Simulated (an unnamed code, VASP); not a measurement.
# Cross-check of CeB2C2 between VASP and the unnamed code

One calculation is typed for both programs; each brings its own data sets and cutoff. How far apart do they land? The cell is taken from a series of VASP runs on this material, whose earlier steps may have relaxed, scaled or displaced it; both programs get it as it stands.

Calculated with the unnamed code; plane waves, with VASP 6.6.1 beside it; single point at PBEsol, DFT+U.

In doubt: a part-filled 4f shell, where there is one, can sit in one of many states, so energies may not be the lowest and differences between runs may mislead; derivatives with an open 4f shell can jump between states, which bears on forces and vibrations.

### Step 1. Set-up

The structure is tetragonal, space group P4/mbm (No. 127). Conventional cell: a = 5.396 Å, b = 5.396 Å, c = 3.844 Å, α = 90.00°, β = 90.00°, γ = 90.00°. Nearest to Ce lie 8 C at 2.79 Å and 8 B at 2.84 Å. Nearest to B lie 3 C at 1.53 to 1.62 Å and 1 B at 2.12 Å and 4 Ce at 2.84 Å. C has 3 B at 1.53 to 1.62 Å and 1 C at 2.44 Å and 4 Ce at 2.79 Å nearest. Farther neighbours are not listed.

### Step 2. The unnamed code: single point, PBEsol, DFT+U

The unnamed code runs on its default PAW (the set named soft_2) files.

A single point gives forces, pressure and levels at one fixed geometry, so differences don't come from the geometry; what else differs is listed under the comparison.

input.yaml reads:

```yaml
crystal:
  lattice:
    - [5.3958, 0.0, 0.0]
    - [0.0, 5.3958, 0.0]
    - [0.0, 0.0, 3.8442]
  atoms:
    - { symbol: Ce, position: [0.0, 0.0, 0.0], spin: 1.0 }
    - { symbol: Ce, position: [0.5, 0.5, 0.0], spin: -1.0 }
    - { symbol: B, position: [0.361, 0.861, 0.5] }
    - { symbol: B, position: [0.139, 0.361, 0.5] }
    - { symbol: B, position: [0.639, 0.139, 0.5] }
    - { symbol: B, position: [0.861, 0.639, 0.5] }
    - { symbol: C, position: [0.16, 0.66, 0.5] }
    - { symbol: C, position: [0.34, 0.16, 0.5] }
    - { symbol: C, position: [0.84, 0.34, 0.5] }
    - { symbol: C, position: [0.66, 0.84, 0.5] }
hamiltonian:
  xc: pbesol
  pseudopotentials: { kind: paw }
  hubbard: { sites: [{ species: Ce, l: f, u_eff: 6.0 }] }
magnetization:
  spin_polarized: true
kpoints:
  mp_grid: { grid: [6, 6, 10] }
scf:
  occupations: { method: fermi_dirac, width: 0.1 }
  n_extra_bands: 9
output:
  forces: true
  stress: true
  eigenvalues: true
  write_density: true
  write_potential: true
  elf: true
  volumetric_format: npy
```

Launch:

```
$ dft run input.yaml --threads 4 --pin off --max-ram 9216MiB --backend cpu --events-out ev --progress --plain --runs-dir out
```

Numbers of over 12 decimals in the logs are rounded to 6 here.

What it wrote:

```text
Ce: projections on atomic orbitals take those of the free atom [Kr 4d10] 4f1 5s2 5p6 5d1 6s2, of charge +0.00 (hamiltonian.pseudopotentials.projection_atoms); the dataset's partial waves leave at most 1.4e-5 of an orbital's norm unspanned inside its sphere
B: projections on atomic orbitals take those of the free atom [He] 2s2 2p1, of charge +0.00 (hamiltonian.pseudopotentials.projection_atoms); the dataset's partial waves leave at most 3.0e-9 of an orbital's norm unspanned inside its sphere
C: projections on atomic orbitals take those of the free atom [He] 2s2 2p2, of charge +0.00 (hamiltonian.pseudopotentials.projection_atoms); the dataset's partial waves leave at most 3.7e-9 of an orbital's norm unspanned inside its sphere
scf.n_extra_bands = 9 over 26 filled bands (N_el = 52.0): the run solves 35 bands
Engine: dft, aarch64-unknown-linux-gnu
Pseudopotentials: kind: paw
Pseudopotential: Ce, paw, valence charge 12, recommended cutoff 420 eV (normal), Ce.paw
Pseudopotential: B, paw, valence charge 3, recommended cutoff 420 eV (normal), B.paw
Pseudopotential: C, paw, valence charge 4, recommended cutoff 420 eV (normal), C.paw
Functional definition: PBEsol
  exchange = pbesol_x
  correlation = pbesol_c
Crystal: 10 atoms, lattice volume = 111.923 Å³
Basis set: ecut = 420 eV, 2161 PW (Γ), exchange–correlation on 80×80×54 points (8 copies of the dense FFT grid, shifted against one another)
Bands: 54, of which v1, the nominal top of the filled ones, is band 26 counted from 1 (25 counted from 0)
Symmetry: 8 space group operations
Space group: P4/m (ITA 83), of the structure as read, at distance tolerance 4.8e-5 Å
Magnetic group: BNS 127.393 (UNI 1053), of the structure as read, at distance tolerance 4.8e-5 Å
k-points: 66 of 360
Non-local potential: Ce, projectors of the file, l = 0: 3, l = 1: 2, l = 2: 2, l = 3: 3
Non-local potential: B, projectors of the file, l = 0: 2, l = 1: 2, l = 2: 1
Non-local potential: C, projectors of the file, l = 0: 2, l = 1: 2, l = 2: 1
PAW form: soft (Blöchl's): semilocal exchange-correlation on the pseudo side does not see the compensation charge
PAW frozen core: Ce, regenerated for the run's functional, and the local potential with it (the file was generated under x = pbe(κ = 0.804, μ = 0.219515), c = pbe(β = 0.066725))
PAW frozen core: B, regenerated for the run's functional, and the local potential with it (the file was generated under x = pbe(κ = 0.804, μ = 0.219515), c = pbe(β = 0.066725))
PAW frozen core: C, regenerated for the run's functional, and the local potential with it (the file was generated under x = pbe(κ = 0.804, μ = 0.219515), c = pbe(β = 0.066725))
PAW one-centre angular grid: Ce, 590 points (default); XC on 64 Gauss nodes
PAW one-centre angular grid: B, 110 points (default); XC on 64 Gauss nodes
PAW one-centre angular grid: C, 110 points (default); XC on 64 Gauss nodes
Initial density: superposition of atomic densities (chi_scale 0.1, normalization cell, long waves kept (reshape's long-wave potential 0.00 eV rms))
Starting magnetic order: altermagnet, g-wave, planar spin-momentum locking; spin-degenerate planes through Γ normal to [0 1 0], [1 -1 0], [1 0 0], [1 1 0] of the run's lattice
Initial wavefunctions: pseudopotential atomic-orbital guess
Functional: x = pbesol(κ = 0.804, μ = 0.123457), c = pbesol(β = 0.046)
SCF iter   1: F=—  HF=-14574.204928 eV  |F-HF|=—  |Δ(HF+E_count)|=         —  Δρ=7.23e-2 (↑7.23e-2 ↓7.23e-2)  dr2=1.46e1  dr2_m=1.04e0  M=-0.002 μB ∫|m|=1.954 μB  β_m=0.30  ethr=3.10e-3  ⟨swp⟩=5.4  Hψ=29168  notcnv=0  defer=888
preconditioner: auto → Kerker (q_TF=auto, 2.401 Å⁻¹)  [metal: Δε(μ)=0.016 eV  Ē_g=14.508 eV  σ=0.100 eV  W_gap=0.04  n_scr=30 (ndim 8)  ℏωp=24.3 eV  f_vac=0.001  D(μ)=4.10/eV (n_scr^D=30)]
spin=Collinear: Kerker preconditioning applied to the charge; magnetization (m = ρ↑ − ρ↓) channel mixes plain (no charge-response kernel on spin).
SCF iter   2: F=—  HF=-14571.668752 eV  |F-HF|=—  |Δ(HF+E_count)|=    2.54e0  Δρ=5.14e-2 (↑5.14e-2 ↓5.14e-2)  dr2=7.20e0  dr2_m=5.77e-1  M=-0.001 μB ∫|m|=1.999 μB  β_m=0.63  ethr=3.10e-3  ⟨swp⟩=4.1  Hψ=16349  notcnv=0  defer=2
SCF iter   3: F=—  HF=-14569.287531 eV  |F-HF|=—  |Δ(HF+E_count)|=    2.38e0  Δρ=5.68e-3 (↑5.68e-3 ↓5.68e-3)  dr2=1.76e-1  dr2_m=1.62e-3  M=-0.000 μB ∫|m|=2.045 μB  β_m=0.74  ethr=3.10e-3  ⟨swp⟩=4.2  Hψ=18545  notcnv=0  defer=6
SCF iter   4: F=—  HF=-14569.293131 eV  |F-HF|=—  |Δ(HF+E_count)|=   5.60e-3  Δρ=2.08e-3 (↑2.08e-3 ↓2.08e-3)  dr2=2.79e-2  dr2_m=7.32e-5  M=-0.000 μB ∫|m|=2.063 μB  β_m=0.87  ethr=3.39e-4  ⟨swp⟩=3.5  Hψ=15083  notcnv=0  defer=1
SCF iter   5: F=—  HF=-14569.299563 eV  |F-HF|=—  |Δ(HF+E_count)|=   6.43e-3  Δρ=5.11e-4 (↑5.11e-4 ↓5.10e-4)  dr2=1.95e-3  dr2_m=3.94e-6  M=-0.000 μB ∫|m|=2.078 μB  β_m=0.93  ethr=5.36e-5  ⟨swp⟩=2.9  Hψ=13218  notcnv=0  defer=1
SCF iter   6: F=—  HF=-14569.302491 eV  |F-HF|=—  |Δ(HF+E_count)|=   2.93e-3  Δρ=1.63e-4 (↑1.63e-4 ↓1.63e-4)  dr2=1.47e-4  dr2_m=1.82e-6  M=-0.000 μB ∫|m|=2.088 μB  β_m=0.97  ethr=3.74e-6  ⟨swp⟩=2.0  Hψ=11275  notcnv=0
SCF iter   7: F=—  HF=-14569.302499 eV  |F-HF|=—  |Δ(HF+E_count)|=   7.57e-6  Δρ=6.19e-5 (↑6.19e-5 ↓6.18e-5)  dr2=1.44e-5  dr2_m=2.89e-7  M=-0.000 μB ∫|m|=2.090 μB  β_m=0.88  ethr=2.82e-7  ⟨swp⟩=2.3  Hψ=11544  notcnv=0
Bands: 35, of which v1, the nominal top of the filled ones, is band 26 counted from 1 (25 counted from 0)
Symmetry: 2 space group operations
k-points: 184 of 360
Initial density: handed on by an earlier stage of this run
SCF iter   1: F=—  HF=-14569.372218 eV  |F-HF|=—  |Δ(HF+E_count)|=         —  Δρ=1.24e-2 (↑1.24e-2 ↓1.24e-2)  dr2=7.37e-2  dr2_m=7.97e-2  M=-0.000 μB ∫|m|=2.137 μB  ethr=1.92e-6  ⟨swp⟩=9.5  Hψ=85926  notcnv=0
iteration 1: the SCF starts in the orbital order of the open f shells that the search before it chose, by its bands or by converging an SCF in each of two, with that order's moments; no other order was found more than 0.2 meV higher (one found slightly lower counts as degenerate)
preconditioner: auto → Kerker (q_TF=auto, 2.401 Å⁻¹)  [metal: Δε(μ)=0.017 eV  Ē_g=9.499 eV  σ=0.100 eV  W_gap=0.04  n_scr=30 (ndim 8)  ℏωp=24.3 eV  f_vac=0.003  D(μ)=1.70/eV (n_scr^D=10)]
spin=Collinear: Kerker preconditioning applied to the charge; magnetization (m = ρ↑ − ρ↓) channel mixes plain (no charge-response kernel on spin).
SCF iter   2: F=—  HF=-14569.386104 eV  |F-HF|=—  |Δ(HF+E_count)|=   1.39e-2  Δρ=1.14e-3 (↑1.14e-3 ↓1.14e-3)  dr2=1.88e-3  dr2_m=5.24e-4  M=-0.000 μB ∫|m|=2.163 μB  β_m=0.30  ethr=1.92e-6  ⟨swp⟩=8.2  Hψ=53340  notcnv=0  defer=3
SCF iter   3: F=—  HF=-14569.386160 eV  |F-HF|=—  |Δ(HF+E_count)|=   5.53e-5  Δρ=8.38e-4 (↑8.38e-4 ↓8.38e-4)  dr2=9.96e-4  dr2_m=2.90e-4  M=-0.000 μB ∫|m|=2.165 μB  β_m=0.65  ethr=1.92e-6  ⟨swp⟩=1.3  Hψ=13931  notcnv=0  defer=2
SCF iter   4: F=—  HF=-14569.386279 eV  |F-HF|=—  |Δ(HF+E_count)|=         —  Δρ=6.90e-5 (↑6.90e-5 ↓6.88e-5)  dr2=1.12e-5  dr2_m=1.76e-6  M=-0.000 μB ∫|m|=2.172 μB  β_m=0.65  ethr=1.92e-6  ⟨swp⟩=2.0  Hψ=22528  notcnv=0  defer=2
Mixer restart at iter 4: flushing history
SCF iter   5: F=—  HF=-14569.386282 eV  |F-HF|=—  |Δ(HF+E_count)|=   3.33e-6  Δρ=3.84e-5 (↑3.84e-5 ↓3.82e-5)  dr2=3.97e-6  dr2_m=5.08e-7  M=-0.000 μB ∫|m|=2.173 μB  β_m=0.78  ethr=2.15e-8  ⟨swp⟩=2.5  Hψ=18039  notcnv=0  defer=2
SCF iter   6: F=—  HF=-14569.386285 eV  |F-HF|=—  |Δ(HF+E_count)|=   2.63e-6  Δρ=7.86e-6 (↑7.86e-6 ↓7.70e-6)  dr2=1.00e-7  dr2_m=3.68e-8  M=-0.000 μB ∫|m|=2.173 μB  β_m=0.91  ethr=1.92e-10  ⟨swp⟩=16.8  Hψ=137875  notcnv=0
SCF iter   7: F=-14569.386285 eV  HF=-14569.386285 eV  |F-HF|=5.37e-9  |Δ(HF+E_count)|=   3.92e-7  Δρ=3.62e-6 (↑3.62e-6 ↓3.60e-6)  dr2=4.30e-8  dr2_m=3.89e-9  M=-0.000 μB ∫|m|=2.173 μB  ethr=1.92e-10  ⟨swp⟩=10.2  Hψ=105748  notcnv=0
SCF 1 converged in 7 iterations: F = -14569.386285 eV  dr2 = 4.30e-8
  greatest PAW one-centre occupation: 0.981 electrons in one spin orbital (limit 2), on the Ce atom at site 0 (counted from 0), in its partial waves of l = 0
SCF converged after 14 iterations (7 of them in the search for the orbital order of the open f shells)
Magnetization: -0.0000 μB (26.0000 up, 26.0000 down)
Absolute magnetization: 2.1407 μB (∫|ρ↑−ρ↓|, with the PAW one-centre terms)
Spin contamination: 1.0068 ħ² per cell (⟨S²⟩ above its minimum at these occupations)
Per-site moments (μB) at R_I (Å): [(0.971332, 1.152453), (-0.971336, 1.152453), (-0.000252752, 0.632690), (0.000252013, 0.632690), (-0.000252752, 0.632690), (0.000252013, 0.632690), (0.00044611, 0.632690), (-0.000445482, 0.632690), (0.00044611, 0.632690), (-0.000445482, 0.632690)]
Free energy (F): -14569.386285 eV
Harris-Foulkes:  -14569.386285 eV  (|F-HF|=5.37e-9)
Internal energy: -14569.329364 eV  (E = F + TS)
E sigma→0 (E₀):  -14569.357824 eV
Entropy (-TS):   -0.056921 eV (-5.692 meV/atom)
Fermi energy:    12.828496 eV
--- Per-component energies (eV) ---
  E_band       = 88.630494
  E_kinetic    = 1299.703020
  E_local      = -1130.900781  (includes V_loc(G=0)·N_el)
  E_nonlocal   = 79.032798
  E_hartree    = 351.889653
  E_xc         = -764.779084
  E_vxc        = -887.413989  (∫ρ·V_xc dr)
  E_hubbard    = 0.736954  (on-site DFT+U / exact-exchange correction)
  E_vhub       = -5.114872  (the Hubbard potential's part of the band-sum identity)
  E_paw        = -11463.173887  (= ΣΔE_a)
  E_vpaw       = 29.543966  (= ΣTr[D̂ρ^β])
  E_aug_tail   = 0.000017  (compensation charges beyond the density's cutoff)
  E_ewald      = -2942.433891
  E_core_change = 0.595837  (= ΣΔE_core)
  E_smearing   = -0.056921  (= −TS)
  E_closure    = 0.000000  (closes the sum)
  Σ components = -14569.386285   (vs F -14569.386285, Δ=0.00e0)
--- Forces (eV/Å), atoms counted from 1 ---
  atom   1  Ce     0.00000000     0.00000000     0.00000000
  atom   2  Ce     0.00000000     0.00000000     0.00000000
  atom   3  B      0.16106217     0.14220247    -0.02133514
  atom   4  B     -0.16100241     0.14209290    -0.02146663
  atom   5  B     -0.16106217    -0.14220247     0.02133514
  atom   6  B      0.16100241    -0.14209290     0.02146663
  atom   7  C      0.03965094     0.03301456     0.00351585
  atom   8  C     -0.03957457     0.03292291     0.00357796
  atom   9  C     -0.03965094    -0.03301456    -0.00351585
  atom  10  C      0.03957457    -0.03292291    -0.00357796
  max |Σ_I F_I| component: 0.00e0 eV/Å
--- Stress (GPa, compression-positive) ---
       -1.399510      -0.000395       0.000623
       -0.000396      -1.350981      -0.331150
        0.000612      -0.331079       0.101406
  P = ⅓ Tr σ = -0.8830 GPa (-8.830 kbar)
--- Band table (eV; the first three rows and the last of 368) ---
  k-point 0 ↑: bands = [... 22 lower, 10.6066, 11.0131, 11.0737, 11.7107, 13.2735, 13.6441, 14.2205, 14.2295, ... 5 higher]
  k-point 1 ↑: bands = [... 22 lower, 10.5758, 10.9949, 11.0435, 12.0799, 12.7548, 13.9332, 14.3206, 14.3400, ... 5 higher]
  k-point 2 ↑: bands = [... 22 lower, 10.6543, 10.9595, 10.9911, 11.7548, 12.9140, 14.5687, 14.6157, 14.9743, ... 5 higher]
  k-point 183 ↓: bands = [... 22 lower, 9.6864, 9.7305, 10.0548, 12.8861, 12.9890, 15.4807, 15.4906, 16.0944, ... 5 higher]
Occupation matrices written to <dir>
```

Elapsed: 3.1 min, on 4 threads of Arm Neoverse N1, shared host; peak memory 1.8 GiB.

The column dr2 measures how far the density is from self-consistency, as an energy; F and HF (Harris–Foulkes) agree once it is small.

The run ends at a pressure of -0.88 GPa, with forces up to 0.22 eV/Å.

[end of part 1 of 2]

[Lines on the potential files, build, host, timing and source positions are cut from VASP's logs without a mark.]

[Logs are printed without paths, hosts, clocks, repeated set-up lines and the standing remarks that a program may print on its own settings, such as how far it seeks lower states.]

[Hosts, paths, dates, database ids (printed as entryN), source tags and the programs' standing remarks are cut or masked in the printed files.]
